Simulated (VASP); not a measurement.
Input:

```xyz
3
Lattice="0.0000 2.8103 2.8103 2.8103 0.0000 2.8103 2.8103 2.8103 0.0000" Properties=species:S:1:pos:R:3 pbc="T T T"
Na     1.4051     1.4051     1.4051
Na     4.2154     4.2154     4.2154
S      0.0000     0.0000     0.0000
```

All values below come from LDA (Ceperley-Alder, Perdew-Zunger), VASP's LDA PAW potentials (set 64) (plane waves; VASP). Run with 500 eV cut-off, 7×7×7 Γ-centred mesh, Gaussian smearing of 0.050 eV, potentials Na_pv S.

Energy and stress use the plane-wave basis of the starting cell.

Task: The ions, cell shape and volume at an external pressure of 45.0 GPa are relaxed. Predict the relaxed structure.

Result: 
```xyz
3
Lattice="0.0000 2.7272 2.7272 2.7272 0.0000 2.7272 2.7272 2.7272 0.0000" Properties=species:S:1:pos:R:3 pbc="T T T"
Na     1.3636     1.3636     1.3636
Na     4.0908     4.0908     4.0908
S      2.7272     0.0000     2.7272
```
Space group Fm-3m (225), at a tolerance of 0.03 Å.

Task: How do energy and volume change from the first to the last step?

Result: The energy (σ→0) changes by +293.5 meV/atom and the volume by -8.6 %, in 4 ionic steps.

| step | E(σ→0) (eV) | max force (eV/Å) | pressure (GPa) | volume (Å³) |
|---|---|---|---|---|
| 1 | -9.5396 | 0.000 | 29.83 | 44.39 |
| 2 | -7.0021 | 0.000 | 73.23 | 35.98 |
| 3 | -8.6861 | 0.000 | 44.50 | 40.67 |
| 4 | -8.6592 | 0.000 | 44.96 | 40.57 |

The compound is Na2S in the antifluorite structure. This run relaxes it under an external pressure of 45 GPa, where the structure is hypothetical: real Na2S turns into denser phases (cotunnite type, then Ni2In type) at much lower pressures. Symmetry was kept, so distortions that lower it aren't found.
